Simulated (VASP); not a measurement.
# GaS monolayer and its bilayer, part 5 of 9

Aim: relax GaS monolayer, place its levels against the vacuum, then find how two sheets stack and bind.

VASP 6.6.1, plane waves and PAW; the level of theory is named at each step.

So far. Step 6 (The slab in a field, field 0.1): Energy at zero smearing: -41.42191 eV.

## (7) With spin-orbit coupling

This step: r2SCAN with rVV10, spin-orbit coupling; plane waves and PAW (Ga, S) (VASP 6.6.1).

For heavy elements spin-orbit coupling shifts the highest filled levels.

INCAR

```
SYSTEM = GaS
PREC = Normal
ENCUT = 350
EDIFF = 1E-06
NELM = 120
ISMEAR = 0
SIGMA = 0.03
LREAL = .FALSE.
ALGO = Normal
METAGGA = R2SCAN
LUSE_VDW = .TRUE.
IVDW_NL = 2
BPARAM = 11.95
CPARAM = 0.0093
LASPH = .TRUE.
LNONCOLLINEAR = .TRUE.
MAGMOM = 0 0 0 0 0 0 0 0 0 0 0 0
NBANDS = 30
GGA_COMPAT = .FALSE.
LSORBIT = .TRUE.
LWAVE = .FALSE.
LCHARG = .FALSE.
KPAR = 4
IDIPOL = 3
LDIPOL = .TRUE.
DIPOL = 0.5 0.5 0.5
```

POSCAR

```
GaS
1.0
    3.5826026901      0.0000000000      0.0000000000
   -1.7913013451      3.1026249413      0.0000000000
    0.0000000000      0.0000000000     22.0000000000
Ga S
2 2
Direct
    0.3333333333      0.6666666667      0.4446350954
    0.3333333333      0.6666666667      0.5553649046
    0.6666666667      0.3333333333      0.3953855115
    0.6666666667      0.3333333333      0.6046144885
```

KPOINTS

```
Automatic mesh
0
Gamma
12 12 1
0 0 0
```

KPOINTS_OPT

```
Line mode
14
Line-mode
Reciprocal
  0.00000000   0.00000000   0.00000000 GAMMA
  0.50000000   0.00000000   0.00000000 M

  0.50000000   0.00000000   0.00000000 M
  0.33333333   0.33333333   0.00000000 K

  0.33333333   0.33333333   0.00000000 K
  0.00000000   0.00000000   0.00000000 GAMMA
```

The projector-augmented-wave data sets are Ga and S (PBE family, release 64).

Started as:

```console
mpirun -np 4 vasp_ncl
```

What it wrote:

```text
[... set-up lines as in an earlier step ...]
 entering main loop
       N       E                     dE             d eps       ncg     rms          rms(c)
Total rVV10 correction in eV:      0.5347879    23.5777878
Total rVV10 correction in eV:      0.5347879    23.5777878
Total rVV10 correction in eV:      0.5347879    23.5777878
Total rVV10 correction in eV:      0.5347879    23.5777878
DAV:   1     0.843502180197E+02    0.84350E+02   -0.47551E+03  1876   0.640E+02
DAV:   2    -0.278434622092E+02   -0.11219E+03   -0.10737E+03  2656   0.152E+02
DAV:   3    -0.439178146716E+02   -0.16074E+02   -0.15898E+02  2410   0.626E+01
DAV:   4    -0.444511980328E+02   -0.53338E+00   -0.53175E+00  2432   0.137E+01
DAV:   5    -0.444661306702E+02   -0.14933E-01   -0.14927E-01  2532   0.235E+00    0.960E+00
Total rVV10 correction in eV:      0.5465303    23.5780741
Total rVV10 correction in eV:      0.5465303    23.5780741
Total rVV10 correction in eV:      0.5465303    23.5780741
Total rVV10 correction in eV:      0.5465303    23.5780741
DAV:   6    -0.414161046095E+02    0.30500E+01   -0.10400E+00  2148   0.673E+00    0.755E+00
Total rVV10 correction in eV:      0.5659838    23.5789744
Total rVV10 correction in eV:      0.5659838    23.5789744
Total rVV10 correction in eV:      0.5659838    23.5789744
Total rVV10 correction in eV:      0.5659838    23.5789744
DAV:   7    -0.414384774322E+02   -0.22373E-01   -0.55361E-01  2336   0.422E+00    0.121E+00
Total rVV10 correction in eV:      0.5625298    23.5787534
Total rVV10 correction in eV:      0.5625298    23.5787534
Total rVV10 correction in eV:      0.5625298    23.5787534
Total rVV10 correction in eV:      0.5625298    23.5787534
DAV:   8    -0.414210726640E+02    0.17405E-01   -0.69525E-02  2182   0.160E+00    0.959E-01
Total rVV10 correction in eV:      0.5641659    23.5787109
Total rVV10 correction in eV:      0.5641659    23.5787109
Total rVV10 correction in eV:      0.5641659    23.5787109
Total rVV10 correction in eV:      0.5641659    23.5787109
DAV:   9    -0.414232116602E+02   -0.21390E-02   -0.66033E-03  2338   0.480E-01    0.289E-01
Total rVV10 correction in eV:      0.5657500    23.5786301
Total rVV10 correction in eV:      0.5657500    23.5786301
Total rVV10 correction in eV:      0.5657500    23.5786301
Total rVV10 correction in eV:      0.5657500    23.5786301
DAV:  10    -0.414239553035E+02   -0.74364E-03   -0.54831E-04  2378   0.173E-01    0.103E-01
Total rVV10 correction in eV:      0.5663130    23.5785237
Total rVV10 correction in eV:      0.5663130    23.5785237
Total rVV10 correction in eV:      0.5663130    23.5785237
Total rVV10 correction in eV:      0.5663130    23.5785237
DAV:  11    -0.414245362900E+02   -0.58099E-03   -0.19376E-04  2472   0.840E-02    0.566E-02
Total rVV10 correction in eV:      0.5672123    23.5783855
Total rVV10 correction in eV:      0.5672123    23.5783855
Total rVV10 correction in eV:      0.5672123    23.5783855
Total rVV10 correction in eV:      0.5672123    23.5783855
DAV:  12    -0.414253288501E+02   -0.79256E-03   -0.19056E-04  2320   0.934E-02    0.217E-02
Total rVV10 correction in eV:      0.5675106    23.5782874
Total rVV10 correction in eV:      0.5675106    23.5782874
Total rVV10 correction in eV:      0.5675106    23.5782874
Total rVV10 correction in eV:      0.5675106    23.5782874
DAV:  13    -0.414256222043E+02   -0.29335E-03   -0.40769E-05  2494   0.428E-02    0.418E-02
Total rVV10 correction in eV:      0.5677172    23.5781378
Total rVV10 correction in eV:      0.5677172    23.5781378
Total rVV10 correction in eV:      0.5677172    23.5781378
Total rVV10 correction in eV:      0.5677172    23.5781378
DAV:  14    -0.414260379787E+02   -0.41577E-03   -0.57463E-05  2354   0.526E-02    0.161E-02
Total rVV10 correction in eV:      0.5678139    23.5779725
Total rVV10 correction in eV:      0.5678139    23.5779725
Total rVV10 correction in eV:      0.5678139    23.5779725
Total rVV10 correction in eV:      0.5678139    23.5779725
DAV:  15    -0.414263652703E+02   -0.32729E-03   -0.81625E-05  2430   0.707E-02    0.184E-02
Total rVV10 correction in eV:      0.5677727    23.5778637
Total rVV10 correction in eV:      0.5677727    23.5778637
Total rVV10 correction in eV:      0.5677727    23.5778637
Total rVV10 correction in eV:      0.5677727    23.5778637
DAV:  16    -0.414264932743E+02   -0.12800E-03   -0.36551E-05  2422   0.590E-02    0.136E-02
Total rVV10 correction in eV:      0.5677759    23.5777961
Total rVV10 correction in eV:      0.5677759    23.5777961
Total rVV10 correction in eV:      0.5677759    23.5777961
Total rVV10 correction in eV:      0.5677759    23.5777961
DAV:  17    -0.414265432047E+02   -0.49930E-04   -0.46472E-05  2280   0.726E-02    0.551E-03
Total rVV10 correction in eV:      0.5677571    23.5777891
Total rVV10 correction in eV:      0.5677571    23.5777891
Total rVV10 correction in eV:      0.5677571    23.5777891
Total rVV10 correction in eV:      0.5677571    23.5777891
DAV:  18    -0.414265520897E+02   -0.88850E-05   -0.32357E-05  2234   0.632E-02    0.280E-03
Total rVV10 correction in eV:      0.5677402    23.5777900
Total rVV10 correction in eV:      0.5677402    23.5777900
Total rVV10 correction in eV:      0.5677402    23.5777900
Total rVV10 correction in eV:      0.5677402    23.5777900
DAV:  19    -0.414265590285E+02   -0.69388E-05   -0.27563E-05  2038   0.548E-02    0.949E-04
Total rVV10 correction in eV:      0.5677262    23.5777921
Total rVV10 correction in eV:      0.5677262    23.5777921
Total rVV10 correction in eV:      0.5677262    23.5777921
Total rVV10 correction in eV:      0.5677262    23.5777921
DAV:  20    -0.414265783637E+02   -0.19335E-04   -0.42238E-05  2040   0.688E-02    0.203E-03
Total rVV10 correction in eV:      0.5677211    23.5777944
Total rVV10 correction in eV:      0.5677211    23.5777944
Total rVV10 correction in eV:      0.5677211    23.5777944
Total rVV10 correction in eV:      0.5677211    23.5777944
DAV:  21    -0.414265822463E+02   -0.38826E-05   -0.46827E-05  1968   0.583E-02    0.223E-03
Total rVV10 correction in eV:      0.5677193    23.5777954
Total rVV10 correction in eV:      0.5677193    23.5777954
Total rVV10 correction in eV:      0.5677193    23.5777954
Total rVV10 correction in eV:      0.5677193    23.5777954
DAV:  22    -0.414265800150E+02    0.22313E-05   -0.96638E-06  2028   0.328E-02    0.188E-03
Total rVV10 correction in eV:      0.5677156    23.5777990
Total rVV10 correction in eV:      0.5677156    23.5777990
Total rVV10 correction in eV:      0.5677156    23.5777990
Total rVV10 correction in eV:      0.5677156    23.5777990
DAV:  23    -0.414265883154E+02   -0.83004E-05   -0.50423E-05  1944   0.639E-02    0.153E-03
Total rVV10 correction in eV:      0.5677141    23.5778020
Total rVV10 correction in eV:      0.5677141    23.5778020
Total rVV10 correction in eV:      0.5677141    23.5778020
Total rVV10 correction in eV:      0.5677141    23.5778020
DAV:  24    -0.414265793325E+02    0.89829E-05   -0.12843E-05  1956   0.410E-02    0.118E-03
Total rVV10 correction in eV:      0.5677137    23.5778024
Total rVV10 correction in eV:      0.5677137    23.5778024
Total rVV10 correction in eV:      0.5677137    23.5778024
Total rVV10 correction in eV:      0.5677137    23.5778024
DAV:  25    -0.414265788297E+02    0.50277E-06   -0.96634E-06  1944   0.357E-02
Total rVV10 correction in eV:      0.5677113    23.5777987
Total rVV10 correction in eV:      0.5677113    23.5777987
Total rVV10 correction in eV:      0.5677113    23.5777987
Total rVV10 correction in eV:      0.5677113    23.5777987
Total rVV10 correction in eV:      0.5677124    23.5778035
Total rVV10 correction in eV:      0.5677124    23.5778035
Total rVV10 correction in eV:      0.5677124    23.5778035
Total rVV10 correction in eV:      0.5677124    23.5778035
   1 F= -.41426579E+02 E0= -.41426579E+02  d E =-.458919E-12  mag=     0.0000    -0.0000     0.0000
 Start KPOINTS_OPT (optional k-point list driver)
k-point batch [1-31\42]
       N       E                     dE             ncg
DAV:   1    -0.988633113654E+03   -0.12799E+05     1860
DAV:   2    -0.450415340230E+04   -0.35155E+04     2740
DAV:   3    -0.496668782634E+04   -0.46253E+03     2264
DAV:   4    -0.498131306098E+04   -0.14625E+02     2480
DAV:   5    -0.498169220813E+04   -0.37915E+00     2420
DAV:   6    -0.498170834061E+04   -0.16132E-01     2602
DAV:   7    -0.498170897411E+04   -0.63350E-03     2456
DAV:   8    -0.498170900969E+04   -0.35584E-04     2490
DAV:   9    -0.498170901075E+04   -0.10603E-05     1694
DAV:  10    -0.498170901086E+04   -0.11059E-06     1582
k-point batch [32-42\42]
       N       E                     dE             ncg
DAV:   1     0.975471993978E+04   -0.23811E+04      684
DAV:   2     0.861294070094E+04   -0.11418E+04      966
DAV:   3     0.844490885074E+04   -0.16803E+03      842
DAV:   4     0.843963692797E+04   -0.52719E+01      952
DAV:   5     0.843950117058E+04   -0.13576E+00      906
DAV:   6     0.843949512712E+04   -0.60435E-02      950
DAV:   7     0.843949496898E+04   -0.15815E-03      906
DAV:   8     0.843949496057E+04   -0.84052E-05      858
DAV:   9     0.843949496008E+04   -0.49359E-06      722
```

The job ended after 4.3 min (4 MPI ranks of Intel Xeon 6975P-C (Granite Rapids), shared host; peak memory 2.4 GiB; 15 min of CPU time).

From OUTCAR (step 7):

```text
   k-points           NKPTS =     31   k-points in BZ     NKDIM =     31   number of bands    NBANDS=     30

   NELECT =      18.0000    total number of electrons

 dipolmoment           0.000000      0.000000     -0.000000 electrons x Angstroem

 E-fermi :  -3.4617

 k-point     1 :       0.0000    0.0000    0.0000
  band No.  band energies     occupation
    ...
     14      -4.4610      1.00000
     15      -4.3858      1.00000
     16      -4.3858      1.00000
     17      -3.6981      1.00000
     18      -3.6980      1.00000
     19      -0.4006      0.00000
     20      -0.4006      0.00000
     21       0.6338      0.00000
     22       0.6338      0.00000
     23       2.1035      0.00000
    ...

  Total        0.0057424      0.0057424     -0.0298962     -0.0000000      0.0000000      0.0000000
  in kB        0.0376228      0.0376228     -0.1958735     -0.0000000      0.0000000      0.0000000
  external PRESSURE =      -0.0402093 kB  Pullay stress =       0.0000000 kB

 POSITION                                       TOTAL-FORCE (eV/Angst)
 -----------------------------------------------------------------------------------
     -0.00000      2.06842      9.78197        -0.000000      0.000000     -0.005092
     -0.00000      2.06842     12.21803        -0.000000      0.000000      0.005092
      1.79130      1.03421      8.69848        -0.000000      0.000000      0.007480
      1.79130      1.03421     13.30152         0.000000      0.000000     -0.007480
 -----------------------------------------------------------------------------------
    total drift:                                0.000005     -0.000015     -0.000000

  FREE ENERGIE OF THE ION-ELECTRON SYSTEM (eV)
  ---------------------------------------------------
  free  energy   TOTEN  =       -41.4265788297 eV

  energy  without entropy=      -41.4265788297  energy(sigma->0) =      -41.42657883

 vacuum level on the upper side and lower side of the slab         2.947         2.947

 Spin-Orbit-Coupling matrix elements
 Ion:    1  E_soc:     -0.0044844
 Ion:    2  E_soc:     -0.0044844
 Ion:    3  E_soc:     -0.0017633
 Ion:    4  E_soc:     -0.0017633

[... 6 parts as in an earlier step ...]

[... 9 further parts left out ...]
```

Numbers from this step:

```
electronic cycles                 : 25
free energy (TOTEN)               : -41.43 eV
Fermi energy                      : -3.462 eV
least gap on mesh and path        : 2.827 eV
least direct gap on mesh and path : 3.297 eV
dipole moment                     : 0, 0, 0 e·Å
```

On-site spin-orbit energy by atom:

```tsv
atom	on-site spin-orbit energy (eV)
Ga1	-0.0045
Ga2	-0.0045
S3	-0.0018
S4	-0.0018
```

The electronic bands at the labelled points (eV, zero at the valence-band top; v1 is the highest filled band, c1 the lowest empty one):

```tsv
point	v4	v3	v2	v1	c1	c2	c3	c4
Γ	-0.79	-0.79	-0.10	-0.10	3.20	3.20	4.23	4.23
0.54 of the way	-1.58	-1.58	-0.18	-0.18	3.43	3.43	4.01	4.01
M	-1.92	-1.92	-1.27	-1.27	2.83	2.83	3.24	3.24
0.46 of the way	-1.79	-1.78	-1.26	-1.25	3.25	3.26	3.93	3.95
K	-1.67	-1.65	-1.44	-1.42	2.97	2.99	4.41	4.43
0.54 of the way	-1.94	-1.93	-0.12	-0.12	4.15	4.16	4.54	4.57
Γ	-0.79	-0.79	-0.10	-0.10	3.20	3.20	4.23	4.23
```

On this path the gap is indirect, 2.83 eV, with the valence top between K and Γ and the conduction bottom at M. The least direct gap is 3.30 eV.

(Part 5 of 9 ends here.)

[Lines on the potential files, build, host, timing and source positions are cut from VASP's logs without a mark.]

[Logs are printed without paths, hosts, clocks, repeated set-up lines and the standing remarks that a program may print on its own settings, such as how far it seeks lower states.]

[Hosts, paths, dates, database ids (printed as entryN), source tags and the programs' standing remarks are cut or masked in the printed files.]

[Runs that stopped without an error message from VASP are left out.]

[In band tables of VASP the shares of atoms and orbitals are scaled to a sum of 1 inside the atoms' spheres.]
